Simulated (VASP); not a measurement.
A hop in W (bcc): Re into a W vacancy, in a supercell of 53 atoms. Nudged elastic band with 3 images between relaxed ends, without a climbing image, so the barrier is a lower bound. The numbers are results of PBE GGA, VASP's PBE PAW potentials (set 64) (plane waves; VASP 6.6.1), not measurements. Numerical set-up: PREC = Normal, LREAL = Auto, ISYM = 0, 400 eV cut-off, 2×2×2 Monkhorst-Pack mesh, first-order Methfessel-Paxton smearing of 0.10 eV, potentials W Re.

First end (POSCAR):

```
ReW52
1.0
     9.517349    0.000000    0.000000
     0.000000    9.517349    0.000000
     0.000000    0.000000    9.517349
W Re
52 1
Direct
     0.999991    0.999698    0.999840
     0.333569    0.999807    0.999786
     0.666997    0.000047    0.999736
     0.000666    0.333199    0.000499
     0.000319    0.999914    0.333414
     0.168152    0.167522    0.167789
     0.333695    0.332919    0.999537
     0.333419    0.999211    0.332900
     0.500502    0.167454    0.167538
     0.666858    0.333457    0.000480
     0.666504    0.000323    0.333202
     0.833765    0.167140    0.167300
     0.000201    0.666667    0.000107
     0.000041    0.333039    0.333590
     0.168020    0.499942    0.167693
     0.333713    0.666047    0.000149
     0.000024    0.999824    0.666850
     0.167934    0.167287    0.500136
     0.499470    0.498916    0.170456
     0.667004    0.666742    0.000114
     0.333439    0.000027    0.666037
     0.499371    0.170373    0.499037
     0.664393    0.336238    0.336355
     0.832704    0.499924    0.167908
     0.666886    0.000178    0.666557
     0.832558    0.167633    0.500123
     0.000595    0.666155    0.333559
     0.167374    0.833117    0.166974
     0.000710    0.333298    0.666675
     0.170846    0.498843    0.499200
     0.336462    0.663730    0.336059
     0.500148    0.832118    0.167285
     0.167423    0.166853    0.833350
     0.336506    0.335963    0.663975
     0.663990    0.663840    0.335335
     0.833334    0.833117    0.167089
     0.500259    0.167444    0.832158
     0.664137    0.335412    0.663956
     0.830780    0.500041    0.500254
     0.833466    0.167154    0.833290
     0.000352    0.666523    0.666908
     0.167625    0.832002    0.499881
     0.167876    0.499761    0.832438
     0.335551    0.663592    0.663671
     0.500152    0.830450    0.499846
     0.500342    0.499968    0.830479
     0.664528    0.664330    0.664315
     0.832605    0.832506    0.500067
     0.832919    0.500104    0.832854
     0.167123    0.832890    0.832991
     0.500248    0.832436    0.832302
     0.833257    0.833237    0.833207
     0.334399    0.333669    0.333993
```

Last end:

```
ReW52
1.0
     9.517349    0.000000    0.000000
     0.000000    9.517349    0.000000
     0.000000    0.000000    9.517349
W Re
52 1
Direct
     1.000557    1.000169    1.000381
     0.333606    1.000443    1.000517
     0.666549    0.000326    1.000093
     0.001221    0.333253    0.000980
     0.001025    1.000591    0.333423
     0.169399    0.168690    0.168980
     0.333624    0.333017    1.002638
     0.333410    1.002363    0.333067
     0.498264    0.169272    0.169292
     0.666178    0.333438    0.001092
     0.665885    0.000943    0.333275
     0.833609    0.166656    0.166858
     0.000532    0.666280    0.000367
     0.002988    0.333088    0.333448
     0.169855    0.497649    0.169547
     0.333688    0.665392    0.000773
     0.000341    1.000113    0.666463
     0.169609    0.169083    0.497911
     0.497484    0.496864    0.169020
     0.666548    0.666295   -0.000157
     0.333486    0.000637    0.665436
     0.497223    0.169020    0.496879
     0.663033    0.334139    0.334215
     0.833404    0.500019    0.167272
     0.666329   -0.000049    0.666082
     0.833131    0.167036    0.500202
     0.001159    0.665573    0.333545
     0.166946    0.832795    0.166525
     0.001266    0.333262    0.666018
     0.169390    0.496746    0.497192
     0.334391    0.662326    0.334056
     0.500152    0.832694    0.166575
     0.167018    0.166309    0.833163
     0.334481    0.333895    0.662599
     0.665892    0.665592    0.333040
     0.833599    0.833475    0.166721
     0.500290    0.166827    0.832723
     0.665915    0.333101    0.665653
     0.833900    0.500056    0.500365
     0.833766    0.166706    0.833659
     0.000003    0.666094    0.666449
     0.166950    0.832518    0.499860
     0.167311    0.499679    0.833010
     0.333244    0.665387    0.665537
     0.500107    0.833344    0.499710
     0.500508    0.499896    0.833486
     0.665637    0.665450    0.665468
     0.833182    0.833225    0.500109
     0.833628    0.500147    0.833574
     0.166713    0.833133    0.833279
     0.500252    0.833015    0.832833
     0.833698    0.833819    0.833712
     0.499490    0.498958    0.498995
```

Problem. Predict the energy profile and the barrier.

Solution. 
```csv
image,path length (Å),E − E(first end) (eV)
0,0.00,0.000
1,0.71,1.106
2,1.42,1.407
3,2.13,1.114
4,2.85,0.000
```
The highest image is number 2 (counting the first end as 0), 1.42 Å along the path. The barrier is 1.41 eV forward and 1.41 eV back; the ends differ by 0.00 eV.

The cell is a supercell with a defect, built from W (bcc): Re into a W vacancy. The run is not spin-polarised, so no state with unpaired spins was tried.
